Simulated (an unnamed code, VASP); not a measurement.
One calculation of Sr2TeO, two programs

```
CELL_PARAMETERS angstrom
5.03246 0.00000 0.00000
0.00000 5.03246 0.00000
0.00000 0.00000 4.58537
ATOMIC_POSITIONS crystal
Sr 0.50000 0.00000 0.00000
Sr 0.00000 0.50000 0.00000
Te 0.50000 0.50000 0.50000
O 0.00000 0.00000 0.00000
```

Change from the starting cell: species swapped into the SrFeO2 type (P4/mmm, No. 123).

Alike in both runs: functional PBE; k mesh 4 × 4 × 4; occupations gaussian, width 0.1 eV; no spin polarisation.

The unnamed code relaxed the structure, and its values are those at the end. VASP's run is a single point on that final structure, the one shown.

```csv
,VASP,unnamed code
version,VASP 6.6.1,unnamed code
potentials or method,"VASP PAW PBE potentials, release 64 (Sr_sv, Te, O)","scalar-relativistic, plane waves, PAW"
plane-wave cutoff (eV),520,420
valence electrons in the cell,32,42
```

|  | VASP | unnamed code | unnamed code less VASP |
| --- | --- | --- | --- |
| gap on the k mesh at the Fermi level (eV) | 1.31 | 1.34 | +0.034 |
| least direct gap on the mesh (eV) | 1.31 | 1.34 | +0.034 |
| pressure (GPa) | 0.3 | 0.1 | -0.24 |

The two sets of potentials don't hold the same shells in valence.

Caveats: spin-orbit coupling is left out, which moves the levels of the heavy elements. A k mesh can miss the band edges.

Cost of the runs:

- unnamed code: 20 s of wall time on 1 thread of an Arm Neoverse V2, started by `dft run input.yaml --threads 1 --pin off --max-ram 2048MiB --backend cpu --events-out ev --progress --plain --runs-dir out`.

Each time is that of a single run on a host shared with other jobs, which can slow it. The unnamed code's time covers its whole relaxation, of 7 steps. The unnamed code was a development build. These times show the scale of the cost.
